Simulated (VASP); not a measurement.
These are LDA (Ceperley-Alder, Perdew-Zunger), VASP's LDA PAW potentials (set 64) (plane waves; VASP) values and carry that method's errors.

The input files of a VASP run:

**POSCAR**
```
Al2O
1
    0.0000000000     2.4900000000     2.4900000000
    2.4900000000     0.0000000000     2.4900000000
    2.4900000000     2.4900000000     0.0000000000
O Al
1 2
Direct
  0.0000000000   0.0000000000   0.0000000000
  0.2500000000   0.2500000000   0.2500000000
  0.7500000000   0.7500000000   0.7500000000
```

**INCAR**
```
# general
SYSTEM=Al2O
PREC  =Accurate
ENCUT =400
LREAL =.False.
LASPH =.True.

# electronic loop
EDIFF =1E-6
NELM  =100
ALGO  =Normal

# smearing
ISMEAR=-1
SIGMA =0.1

# ions
ISIF  =2

# output
LWAVE =.False.
LCHARG=.False.
```

### KPOINTS
```
Automatic mesh
0
G
 11 11 11
0 0 0
```

POTCAR, in this order: O Al (LDA.64 set). Program: vasp_std.

The run wrote:

OUTCAR:
```
 ion  position               nearest neighbor table
   1  0.000  0.000  0.000-   3 2.16   3 2.16   3 2.16   2 2.16   3 2.16   2 2.16   2 2.16   2 2.16
  LATTYP: Found a face centered cubic cell.
 ALAT       =     4.9800000000
 Subroutine PRICEL returns:
 Original cell was already a primitive cell.
 Subroutine GETGRP returns: Found 48 space group operations
The static configuration has the point symmetry O_h .
The dynamic configuration has the point symmetry O_h .
 Subroutine INISYM returns: Found 48 space group operations
 Subroutine IBZKPT returns following result:
 Found     56 irreducible k-points:

 Following reciprocal coordinates:
            Coordinates               Weight
  0.000000  0.000000  0.000000      1.000000
  0.090909  0.000000  0.000000      8.000000
  0.181818  0.000000  0.000000      8.000000
  0.272727  0.000000  0.000000      8.000000
  0.363636  0.000000  0.000000      8.000000
  0.454545  0.000000  0.000000      8.000000
  0.090909  0.090909  0.000000      6.000000
  0.181818  0.090909  0.000000     24.000000
  0.272727  0.090909  0.000000     24.000000
  0.363636  0.090909  0.000000     24.000000
...
```

### OSZICAR
```
       N       E                     dE             d eps       ncg     rms          rms(c)
DAV:   1     0.183216529559E+02    0.18322E+02   -0.46169E+03  1128   0.842E+02
DAV:   2    -0.119970134558E+02   -0.30319E+02   -0.28818E+02  1378   0.137E+02
DAV:   3    -0.135224942815E+02   -0.15255E+01   -0.15038E+01  1322   0.302E+01
DAV:   4    -0.135318855801E+02   -0.93913E-02   -0.93820E-02  1266   0.258E+00
DAV:   5    -0.135319645356E+02   -0.78956E-04   -0.78951E-04  1264   0.234E-01    0.670E+00
DAV:   6    -0.127024266751E+02    0.82954E+00   -0.98736E+00  1164   0.247E+01    0.358E+00
DAV:   7    -0.125394960334E+02    0.16293E+00   -0.97033E-01  1190   0.775E+00    0.128E+00
DAV:   8    -0.125203999112E+02    0.19096E-01   -0.91866E-02  1158   0.286E+00    0.521E-01
DAV:   9    -0.125192204623E+02    0.11794E-02   -0.40059E-03  1214   0.586E-01    0.249E-01
DAV:  10    -0.125193101591E+02   -0.89697E-04   -0.14046E-03  1214   0.358E-01    0.247E-01
DAV:  11    -0.125191326611E+02    0.17750E-03   -0.48710E-04  1186   0.223E-01    0.787E-03
DAV:  12    -0.125191326624E+02   -0.13431E-08   -0.43059E-06  1232   0.193E-02
   1 F= -.12519133E+02 E0= -.12491438E+02  d E =-.553891E-01
```

**OUTCAR**
```
------------------------ aborting loop because EDIFF is reached ----------------------------------------
  FORCE on cell =-STRESS in cart. coord.  units (eV):
  Direction    XX          YY          ZZ          XY          YZ          ZX
  --------------------------------------------------------------------------------------
  Total        9.2611775      9.2611775      9.2611775      0.0000000      0.0000000      0.0000000
  in kB      480.5612552    480.5612552    480.5612552      0.0000000      0.0000000      0.0000000
  external PRESSURE =     480.5612552 kB  Pullay stress =       0.0000000 kB
  volume of cell :       30.88
      direct lattice vectors                 reciprocal lattice vectors
     0.000000000  2.490000000  2.490000000    -0.200803213  0.200803213  0.200803213
     2.490000000  0.000000000  2.490000000     0.200803213 -0.200803213  0.200803213
     2.490000000  2.490000000  0.000000000     0.200803213  0.200803213 -0.200803213
 POSITION                                       TOTAL-FORCE (eV/Angst)
 -----------------------------------------------------------------------------------
      0.00000      0.00000      0.00000        -0.000000      0.000000      0.000000
      1.24500      1.24500      1.24500         0.000000      0.000000      0.000000
      3.73500      3.73500      3.73500        -0.000000     -0.000000     -0.000000
 -----------------------------------------------------------------------------------
    total drift:                               -0.000000      0.000000      0.000000
  FREE ENERGIE OF THE ION-ELECTRON SYSTEM (eV)
  ---------------------------------------------------
  free  energy   TOTEN  =       -12.5191326624 eV

  energy  without entropy=      -12.4637435309  energy(sigma->0) =      -12.49143810
```
(Selected blocks of OUTCAR.)

At this cut-off the stress carries a Pulay error, which pulls relaxed volumes low.

The structure comes from an Al2O entry (Fm-3m) of the Crystallography Open Database, whose conditions and assignment weren't checked. The cell was not relaxed at this level. The pressure of about 48 GPa shows that it is strongly compressed against this structure's LDA equilibrium, so it shouldn't be taken for a stable phase at ambient pressure.
